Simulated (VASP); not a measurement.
# Lanthanum with r2SCAN: from relaxation to properties, part 2 of 5

Aim: relax Lanthanum with r2SCAN, compute its properties on that cell and hold them against experiment. The start is a cell from a database of measured crystal structures.

VASP 6.6.1; r2SCAN; plane waves and PAW (La).

Still holding for the runs below: The k-mesh is coarse for a metal.

So far. Step 2 (Relaxing cell and atoms (r2SCAN)): It ends with forces that vanish by symmetry and a pressure of 0.01 GPa. The volume lies -0.9 % from that of the database's start, which holds the thermal and zero-point expansion of its experiment.

## Step 3: Single point with fields (r2SCAN)

A single point on the relaxed cell gives a clean self-consistent state, with density, ELF and potential written out.

Input file INCAR:

```
SYSTEM = La
PREC = Accurate
ENCUT = 400
EDIFF = 1E-06
NELM = 100
ISMEAR = 1
SIGMA = 0.2
LREAL = .FALSE.
ALGO = Normal
METAGGA = R2SCAN
LASPH = .TRUE.
NBANDS = 28
LORBIT = 11
LWAVE = .FALSE.
LCHARG = .TRUE.
ISIF = 2
LELF = .TRUE.
LVHAR = .TRUE.
```

Input file POSCAR:

```
La
1.0
    3.7570110551      0.0000000000      0.0000000000
   -1.8785055275      3.2536670160      0.0000000000
    0.0000000000      0.0000000000     12.1302474925
La
4
Direct
    0.0000000000      0.0000000000      0.0000000000
    0.0000000000      0.0000000000      0.5000000000
    0.3333333333      0.6666666667      0.7500000000
    0.6666666667      0.3333333333      0.2500000000
```

Input file KPOINTS:

```
Automatic mesh
0
Gamma
7 7 2
0 0 0
```

The projector-augmented-wave data sets are La (PBE family, release 64).

On the command line:

```sh
$ mpirun -np 4 vasp_std
```

The program printed:

```text
[banner, memory and clock lines left out]
running    4 mpi-ranks, on    1 nodes
 distrk:  each k-point on    4 cores,    1 groups
 distr:  one band on    1 cores,    4 groups

 POSCAR found type information on POSCAR La
 POSCAR found :  1 types and       4 ions
 [... a notice as in an earlier step ...]

 LDA part: xc-table for (None), standard interpolation
 POSCAR, INCAR and KPOINTS ok, starting setup
 FFT: planning ... GRIDC
 FFT: planning ... GRID_SOFT
 FFT: planning ... GRID
 WAVECAR not read
 entering main loop
       N       E                     dE             d eps       ncg     rms          rms(c)
DAV:   1     0.449941878834E+03    0.44994E+03   -0.13110E+04   896   0.178E+03
DAV:   2    -0.147958321959E+02   -0.46474E+03   -0.45717E+03  1368   0.434E+02
DAV:   3    -0.117970527880E+03   -0.10317E+03   -0.10166E+03  1568   0.252E+02
DAV:   4    -0.130706377604E+03   -0.12736E+02   -0.12279E+02  1680   0.845E+01
DAV:   5    -0.132807532844E+03   -0.21012E+01   -0.20239E+01  1760   0.327E+01    0.571E+00
DAV:   6    -0.118961393661E+03    0.13846E+02   -0.44971E+00  1560   0.147E+01    0.294E+00
DAV:   7    -0.118998942418E+03   -0.37549E-01   -0.44394E-01  1784   0.570E+00    0.137E+00
DAV:   8    -0.119006147998E+03   -0.72056E-02   -0.79888E-02  1600   0.189E+00    0.335E-01
DAV:   9    -0.119006455726E+03   -0.30773E-03   -0.63634E-03  1768   0.710E-01    0.136E-01
DAV:  10    -0.119006736430E+03   -0.28070E-03   -0.88275E-04  1680   0.202E-01    0.288E-02
DAV:  11    -0.119006776861E+03   -0.40431E-04   -0.15367E-04  1720   0.877E-02    0.854E-03
DAV:  12    -0.119006774834E+03    0.20272E-05   -0.31592E-05  1432   0.341E-02    0.563E-03
DAV:  13    -0.119006769531E+03    0.53032E-05   -0.24971E-06  1056   0.195E-02    0.159E-03
DAV:  14    -0.119006769186E+03    0.34529E-06   -0.52118E-07   808   0.138E-02
   1 F= -.11900677E+03 E0= -.11900931E+03  d E =0.761697E-02
```

Run time: 44 s. Hardware: 4 MPI ranks of Intel Xeon Platinum 8488C (Sapphire Rapids), shared host; peak memory 0.64 GiB; 2.7 min of CPU time.

From OUTCAR (step 3):

```text
  LATTYP: Found a hexagonal cell.
 ALAT       =     3.7570110551
 C/A-ratio  =     3.2286962467

 Found     16 irreducible k-points:

   ENCUT  =  400.0 eV  29.40 Ry    5.42 a.u.   6.13  6.13 19.78*2*pi/ulx,y,z

   NELECT =      44.0000    total number of electrons

 E-fermi :   7.9640

 k-point     1 :       0.0000    0.0000    0.0000
  band No.  band energies     occupation
    ...
     16      -8.5788      2.00000
     17       4.6757      2.00000
     18       6.0595      2.00000
     19       6.0707      2.00000
     20       6.1821      2.00000
     21       8.5191     -0.00062
     22       8.6730     -0.00001
     23       9.3948     -0.00000
     24       9.4247     -0.00000
     25       9.4816     -0.00000
    ...

 k-point     2 :       0.1429    0.0000    0.0000
  band No.  band energies     occupation
    ...
     17       5.2135      2.00000
     18       6.5117      2.00000
     19       6.5203      2.00000
     20       6.6728      2.00000
     21       7.9890      0.78962
     22       8.3090     -0.03491
     23       8.4934     -0.00117
     24       8.5842     -0.00010
     25       8.8501     -0.00000
     26       9.3037     -0.00000
    ...

  Total       -0.0050128     -0.0050128      0.0235097     -0.0000000     -0.0000000     -0.0000000
  in kB       -0.0541638     -0.0541638      0.2540221     -0.0000000     -0.0000000     -0.0000000
  external PRESSURE =       0.0485649 kB  Pullay stress =       0.0000000 kB

  energy-cutoff  :      400.00
  volume of cell :      148.28
      direct lattice vectors                 reciprocal lattice vectors
     3.757011055  0.000000000  0.000000000     0.266169033  0.153672763  0.000000000
    -1.878505527  3.253667016  0.000000000     0.000000000  0.307345526  0.000000000
     0.000000000  0.000000000 12.130247493     0.000000000  0.000000000  0.082438549

 POSITION                                       TOTAL-FORCE (eV/Angst)
 -----------------------------------------------------------------------------------
      0.00000      0.00000      0.00000        -0.000000     -0.000000      0.000000
      0.00000      0.00000      6.06512        -0.000000     -0.000000      0.000000
     -0.00000      2.16911      9.09769        -0.000000     -0.000000     -0.000000
      1.87851      1.08456      3.03256         0.000000      0.000000      0.000000
 -----------------------------------------------------------------------------------
    total drift:                                0.000000      0.000000      0.000000

  FREE ENERGIE OF THE ION-ELECTRON SYSTEM (eV)
  ---------------------------------------------------
  free  energy   TOTEN  =      -119.0067691856 eV

  energy  without entropy=     -119.0143861580  energy(sigma->0) =     -119.00930818

[... 6 parts as in an earlier step ...]

[... 6 further parts left out ...]
```

Numbers from this step:

* electronic steps: 14
* free energy (TOTEN): -119.0068 eV
* energy at zero smearing: -119.0093 eV
* pressure: 0.004856 GPa

Valence electrons inside each PAW sphere by angular momentum. Sphere charges, by row:

| atom | s (e) | p (e) | d (e) | f (e) | tot (e) |
| --- | --- | --- | --- | --- | --- |
| La1 | 2.042 | 5.569 | 0.892 | 0.078 | 8.581 |
| La2 | 2.042 | 5.569 | 0.892 | 0.078 | 8.581 |
| La3 | 2.043 | 5.576 | 0.885 | 0.069 | 8.574 |
| La4 | 2.043 | 5.576 | 0.885 | 0.069 | 8.574 |

Electrostatic potential energy in the ac plane at fractional y = 0.000, with atoms of La within 0.2 Å of it. With pseudopotentials it is smooth inside the atoms' cores, unlike the true potential.

Values in eV, 24 rows by 14 columns, each cell a mean:
```
 -97  -91  -65  -29  -12   -4   -1    0   -1   -5  -14  -39  -73  -93
 -40  -34  -22  -10   -5   -1    1    1    0   -2   -5  -13  -25  -36
  -5   -5   -3   -1    0    1    1    2    1    1    0   -2   -4   -5
   1    1    1    0    0    0   -1   -1   -1    0    0    1    1    1
   2    2    1   -1   -3   -5   -7   -7   -6   -4   -2    0    1    2
   2    1    0   -2   -5   -9  -12  -13  -12   -8   -4   -1    1    2
   2    1    0   -2   -4   -8  -11  -12  -10   -7   -4   -1    1    2
   2    2    1    0   -1   -3   -4   -4   -4   -2   -1    0    1    2
   0    0    0    0    0    0    0    0    0    0    0    0    0    0
 -13  -11   -8   -4   -1    0    1    2    1    0   -2   -5   -9  -12
 -66  -57  -37  -16   -7   -2    0    1    0   -3   -8  -22  -42  -60
-101 -100  -77  -36  -14   -5   -1    0   -2   -6  -17  -48  -85 -101
 -97  -91  -66  -29  -12   -4   -1    0   -1   -6  -14  -40  -74  -93
 -39  -32  -21  -10   -4   -1    1    1    1   -2   -5  -13  -24  -34
  -6   -5   -3   -2    0    1    1    2    1    1    0   -2   -4   -5
   1    1    1    0    0    0   -1   -1   -1    0    0    1    1    1
   2    2    1   -1   -3   -5   -7   -7   -6   -4   -2    0    1    2
   2    1    0   -2   -5   -9  -13  -14  -12   -8   -5   -1    1    2
   2    1    0   -2   -4   -8  -11  -12  -10   -7   -4   -1    1    2
   2    2    1    0   -1   -3   -4   -4   -4   -2   -1    0    1    2
  -1    0    0    0    0    0    0    0    0    0    0    0    0   -1
 -12  -10   -7   -4   -1    0    1    2    1    0   -2   -5   -8  -11
 -68  -58  -38  -17   -7   -2    0    1    0   -3   -9  -22  -43  -62
-102 -100  -77  -35  -14   -5   -1    0   -2   -6  -17  -48  -85 -101
```
Columns run along a (3.8 Å; values clipped at the 3rd and 97th percentile), rows up along c (12.1 Å). Atoms in or near the plane, at fractional coordinates: La at (0.00, 0.00), La at (0.00, 0.50).

Valence density in the ac plane at fractional y = 0.000, with atoms of La within 0.2 Å of it. It is the smooth field of the valence electrons, not physical close to the nuclei.

Ten even steps from '_' (0.1 e/Å³) to '@' (1.6 e/Å³), each cell a mean:
```
++%%@@**::__________--##@@##
##**==::______________::++**
..__________________________
____________________________
____________......__________
__________..::::::..________
__________..::::::..________
____________________________
____________________________
::::..__________________..::
@@%%##--..__________..==##@@
..++@@##--________..--%%@@==
++%%@@**::__________--##@@##
##**==::______________::==**
..________________________..
____________________________
____________......__________
__________..::::::..________
__________..::::::..________
____________________________
____________________________
::::..__________________..::
@@%%##--..__________..==##@@
..++@@##::________..--%%@@==
```
Columns run along a (3.8 Å), rows up along c (12.1 Å). Atoms in or near the plane, at fractional coordinates: La at (0.00, 0.00), La at (0.00, 0.50).

ELF in the ac plane at fractional y = 0.000, with atoms of La within 0.2 Å of it. It is the smooth field of the valence electrons, not physical close to the nuclei.

Ten even steps from '0' (0.12) to '9' (0.84), each cell a mean:
```
68995100026998
99741012102689
32100122210012
33210000000123
65200133310135
54202467631125
64201356531125
54200012100135
11100011100011
65310123200245
99973001014899
47996100027996
68995100026998
99741012102589
32100122210012
33210000000123
65200133310135
54202467631124
64201356531125
54200012100135
21100011100011
55310123200135
99973001014899
47996100027996
```
Columns run along a (3.8 Å), rows up along c (12.1 Å). Atoms in or near the plane, at fractional coordinates: La at (0.00, 0.00), La at (0.00, 0.50).

In this run the pressure is 0.00 GPa, small enough to go on.

## Step 4: Band structure (r2SCAN)

Levels along the symmetry lines show where the bands peak and cross; KPOINTS_OPT computes them in the converged potential.

Input file INCAR:

```
SYSTEM = La
PREC = Accurate
ENCUT = 400
EDIFF = 1E-06
NELM = 100
ISMEAR = 1
SIGMA = 0.2
LREAL = .FALSE.
ALGO = Normal
METAGGA = R2SCAN
LASPH = .TRUE.
NBANDS = 36
LORBIT = 11
LWAVE = .FALSE.
LCHARG = .FALSE.
KPAR = 4
```

POSCAR is that of step 3.

KPOINTS is that of step 3.

Input file KPOINTS_OPT:

```
Line mode
16
Line-mode
Reciprocal
  0.00000000   0.00000000   0.00000000 GAMMA
  0.50000000   0.00000000   0.00000000 M

  0.50000000   0.00000000   0.00000000 M
  0.33333333   0.33333333   0.00000000 K

  0.33333333   0.33333333   0.00000000 K
  0.00000000   0.00000000   0.00000000 GAMMA

  0.00000000   0.00000000   0.00000000 GAMMA
  0.00000000   0.00000000   0.50000000 A

  0.00000000   0.00000000   0.50000000 A
  0.50000000   0.00000000   0.50000000 L

  0.50000000   0.00000000   0.50000000 L
  0.33333333   0.33333333   0.50000000 H

  0.33333333   0.33333333   0.50000000 H
  0.00000000   0.00000000   0.50000000 A

  0.50000000   0.00000000   0.50000000 L
  0.50000000   0.00000000   0.00000000 M

  0.33333333   0.33333333   0.00000000 K
  0.33333333   0.33333333   0.50000000 H
```

On the command line:

```sh
$ mpirun -np 4 vasp_std
```

The program printed:

```text
[banner, memory and clock lines left out]
running    4 mpi-ranks, on    1 nodes
 distrk:  each k-point on    1 cores,    4 groups
 distr:  one band on    1 cores,    1 groups

 POSCAR found type information on POSCAR La
 POSCAR found :  1 types and       4 ions
 [... a notice as in an earlier step ...]

 LDA part: xc-table for (None), standard interpolation
 POSCAR, INCAR and KPOINTS ok, starting setup
 FFT: planning ... GRIDC
 FFT: planning ... GRID_SOFT
 FFT: planning ... GRID
 WAVECAR not read
 entering main loop
       N       E                     dE             d eps       ncg     rms          rms(c)
DAV:   1     0.454290419942E+03    0.45429E+03   -0.12436E+04  1152   0.138E+03
DAV:   2    -0.147112669023E+02   -0.46900E+03   -0.45468E+03  1536   0.341E+02
DAV:   3    -0.118886822300E+03   -0.10418E+03   -0.10038E+03  1832   0.183E+02
DAV:   4    -0.130837178889E+03   -0.11950E+02   -0.11490E+02  2200   0.677E+01
DAV:   5    -0.132662006094E+03   -0.18248E+01   -0.17978E+01  2304   0.280E+01    0.600E+00
DAV:   6    -0.118950496904E+03    0.13712E+02   -0.44134E+00  2164   0.148E+01    0.297E+00
DAV:   7    -0.118995447266E+03   -0.44950E-01   -0.48492E-01  2304   0.482E+00    0.122E+00
DAV:   8    -0.119004896175E+03   -0.94489E-02   -0.76778E-02  2248   0.213E+00    0.216E-01
DAV:   9    -0.119006186050E+03   -0.12899E-02   -0.12166E-02  2288   0.823E-01    0.110E-01
DAV:  10    -0.119006628603E+03   -0.44255E-03   -0.27211E-03  2296   0.431E-01    0.323E-02
DAV:  11    -0.119006742904E+03   -0.11430E-03   -0.65491E-04  2304   0.176E-01    0.116E-02
DAV:  12    -0.119006763102E+03   -0.20198E-04   -0.18533E-04  2304   0.966E-02    0.642E-03
DAV:  13    -0.119006765105E+03   -0.20034E-05   -0.54529E-05  1984   0.453E-02    0.240E-03
DAV:  14    -0.119006766705E+03   -0.16001E-05   -0.16247E-05  1584   0.278E-02    0.103E-03
DAV:  15    -0.119006768247E+03   -0.15414E-05   -0.51771E-06  1576   0.153E-02    0.651E-04
DAV:  16    -0.119006768753E+03   -0.50579E-06   -0.15487E-06  1400   0.111E-02
   1 F= -.11900677E+03 E0= -.11900931E+03  d E =0.761737E-02
 Start KPOINTS_OPT (optional k-point list driver)
k-point batch [1-16\144]
       N       E                     dE             ncg
DAV:   1     0.430290718559E+04   -0.51500E+04     1152
DAV:   2    -0.344221270909E+04   -0.77451E+04     1536
DAV:   3    -0.527092055681E+04   -0.18287E+04     1784
DAV:   4    -0.546793751778E+04   -0.19702E+03     2196
DAV:   5    -0.549367760236E+04   -0.25740E+02     2296
DAV:   6    -0.549788392488E+04   -0.42063E+01     2304
DAV:   7    -0.549879348054E+04   -0.90956E+00     2304
DAV:   8    -0.549902027127E+04   -0.22679E+00     2304
DAV:   9    -0.549908128212E+04   -0.61011E-01     2304
DAV:  10    -0.549909731218E+04   -0.16030E-01     2304
DAV:  11    -0.549910165183E+04   -0.43396E-02     2304
DAV:  12    -0.549910276765E+04   -0.11158E-02     2248
DAV:  13    -0.549910305661E+04   -0.28896E-03     1776
DAV:  14    -0.549910313099E+04   -0.74383E-04     1632
DAV:  15    -0.549910314995E+04   -0.18960E-04     1608
DAV:  16    -0.549910315479E+04   -0.48352E-05     1584
DAV:  17    -0.549910315558E+04   -0.79225E-06     1312
[...]
k-point batch [129-144\144]
       N       E                     dE             ncg
DAV:   1     0.369344950372E+04   -0.18555E+05     1152
DAV:   2    -0.383219135963E+04   -0.75256E+04     1560
DAV:   3    -0.527929802321E+04   -0.14471E+04     1784
DAV:   4    -0.543912734390E+04   -0.15983E+03     2212
DAV:   5    -0.546403806367E+04   -0.24911E+02     2304
DAV:   6    -0.546857031074E+04   -0.45322E+01     2296
DAV:   7    -0.546960558968E+04   -0.10353E+01     2304
DAV:   8    -0.546987792090E+04   -0.27233E+00     2304
DAV:   9    -0.546995618096E+04   -0.78260E-01     2304
DAV:  10    -0.546997787860E+04   -0.21698E-01     2304
DAV:  11    -0.546998404631E+04   -0.61677E-02     2304
DAV:  12    -0.546998571627E+04   -0.16700E-02     2040
DAV:  13    -0.546998616876E+04   -0.45250E-03     1688
DAV:  14    -0.546998629398E+04   -0.12521E-03     1536
DAV:  15    -0.546998632767E+04   -0.33694E-04     1536
DAV:  16    -0.546998633681E+04   -0.91417E-05     1536
DAV:  17    -0.546998633908E+04   -0.22667E-05     1424
DAV:  18    -0.546998633941E+04   -0.33160E-06     1152
```

Elapsed: 7.4 min, on 4 MPI ranks; peak memory 1.2 GiB.

Parts of OUTCAR (step 4):

```text
 Found     16 irreducible k-points:

   k-points           NKPTS =     16   k-points in BZ     NKDIM =     16   number of bands    NBANDS=     36

   NELECT =      44.0000    total number of electrons

 E-fermi :   7.9640

 k-point     1 :       0.0000    0.0000    0.0000
  band No.  band energies     occupation
    ...
     16      -8.5788      2.00000
     17       4.6757      2.00000
     18       6.0595      2.00000
     19       6.0707      2.00000
     20       6.1821      2.00000
     21       8.5191     -0.00062
     22       8.6731     -0.00001
     23       9.3923     -0.00000
     24       9.3924     -0.00000
     25       9.4779     -0.00000
    ...

 k-point     2 :       0.1429    0.0000    0.0000
  band No.  band energies     occupation
    ...
     17       5.2135      2.00000
     18       6.5117      2.00000
     19       6.5203      2.00000
     20       6.6728      2.00000
     21       7.9891      0.78971
     22       8.3091     -0.03489
     23       8.4935     -0.00117
     24       8.5843     -0.00010
     25       8.8501     -0.00000
     26       9.3036     -0.00000
    ...

  Total       -0.0060088     -0.0060088      0.0229722     -0.0000000      0.0000000      0.0000000
  in kB       -0.0649249     -0.0649249      0.2482148     -0.0000000      0.0000000      0.0000000
  external PRESSURE =       0.0394550 kB  Pullay stress =       0.0000000 kB

 POSITION                                       TOTAL-FORCE (eV/Angst)
 -----------------------------------------------------------------------------------
      0.00000      0.00000      0.00000        -0.000000      0.000000      0.000000
      0.00000      0.00000      6.06512        -0.000000      0.000000      0.000000
     -0.00000      2.16911      9.09769         0.000000     -0.000000     -0.000000
      1.87851      1.08456      3.03256        -0.000000      0.000000     -0.000000
 -----------------------------------------------------------------------------------
    total drift:                                0.000000     -0.000000      0.000000

  FREE ENERGIE OF THE ION-ELECTRON SYSTEM (eV)
  ---------------------------------------------------
  free  energy   TOTEN  =      -119.0067687525 eV

  energy  without entropy=     -119.0143861203  energy(sigma->0) =     -119.00930788

[... 9 parts as in an earlier step ...]

[... 5 further parts left out ...]
```

Spin-orbit coupling is off here; with elements this heavy it splits and shifts levels by tenths of an eV or more.

Numbers from this step:

- electronic steps: 16
- bands: 36
- pressure: 0.003946 GPa

The electronic bands at the labelled points (eV, zero at the Fermi level; # counts the bands kept):

| point | #3 | #4 | #5 | #6 | #7 | #8 | #9 | #10 |
| --- | --- | --- | --- | --- | --- | --- | --- | --- |
| Γ | -1.89 | -1.78 | 0.56 | 0.71 | 1.43 | 1.43 | 1.51 | 1.51 |
| 0.47 of the way | -1.19 | -0.80 | -0.27 | -0.05 | 0.20 | 0.26 | 0.85 | 0.96 |
| M | -1.59 | -1.08 | -0.68 | -0.27 | -0.22 | 0.53 | 1.08 | 1.38 |
| 0.53 of the way | -0.92 | -0.52 | -0.36 | -0.07 | -0.02 | 0.01 | 0.46 | 0.99 |
| K | -0.57 | -0.49 | -0.49 | 0.03 | 0.17 | 0.17 | 0.99 | 0.99 |
| 0.47 of the way | -1.00 | -0.51 | -0.44 | -0.32 | 0.17 | 0.36 | 0.43 | 0.45 |
| Γ | -1.89 | -1.78 | 0.56 | 0.71 | 1.43 | 1.43 | 1.51 | 1.51 |
| 0.47 of the way | -1.76 | -1.70 | 0.65 | 0.91 | 1.28 | 1.45 | 1.45 | 1.52 |
| A | -1.70 | -1.70 | 0.94 | 0.94 | 1.37 | 1.37 | 1.50 | 1.50 |
| 0.53 of the way | -0.96 | -0.96 | -0.30 | -0.30 | 0.39 | 0.39 | 0.94 | 0.94 |
| L | -1.40 | -1.40 | -1.10 | -1.10 | 0.76 | 0.76 | 1.44 | 1.44 |
| 0.53 of the way | -0.84 | -0.84 | -0.68 | -0.68 | 0.40 | 0.40 | 0.97 | 0.97 |
| H | -0.29 | -0.29 | -0.04 | -0.04 | -0.01 | -0.01 | 0.96 | 0.96 |
| 0.53 of the way | -0.52 | -0.52 | -0.40 | -0.40 | 0.19 | 0.19 | 0.57 | 0.57 |
| A | -1.70 | -1.70 | 0.94 | 0.94 | 1.37 | 1.37 | 1.50 | 1.50 |
| jump to L | -1.40 | -1.40 | -1.10 | -1.10 | 0.76 | 0.76 | 1.44 | 1.44 |
| 0.47 of the way | -1.52 | -1.22 | -0.89 | -0.85 | 0.47 | 0.56 | 1.46 | 1.46 |
| M | -1.59 | -1.08 | -0.68 | -0.27 | -0.22 | 0.53 | 1.08 | 1.38 |
| jump to K | -0.57 | -0.49 | -0.49 | 0.03 | 0.17 | 0.17 | 0.99 | 0.99 |
| 0.47 of the way | -0.51 | -0.32 | -0.32 | -0.06 | 0.13 | 0.13 | 0.98 | 0.99 |
| H | -0.29 | -0.29 | -0.04 | -0.04 | -0.01 | -0.01 | 0.96 | 0.96 |

There is no gap at this level.

[end of part 2 of 5]

[Lines on the potential files, build, host, timing and source positions are cut from VASP's logs without a mark.]

[Logs are printed without paths, hosts, clocks, repeated set-up lines and the standing remarks that a program may print on its own settings, such as how far it seeks lower states.]

[Hosts, paths, dates, database ids (printed as entryN), source tags and the programs' standing remarks are cut or masked in the printed files.]

[A measured line is paired with the nearest computed mode of its activity, which favours agreement.]

[In band tables of VASP the shares of atoms and orbitals are scaled to a sum of 1 inside the atoms' spheres.]
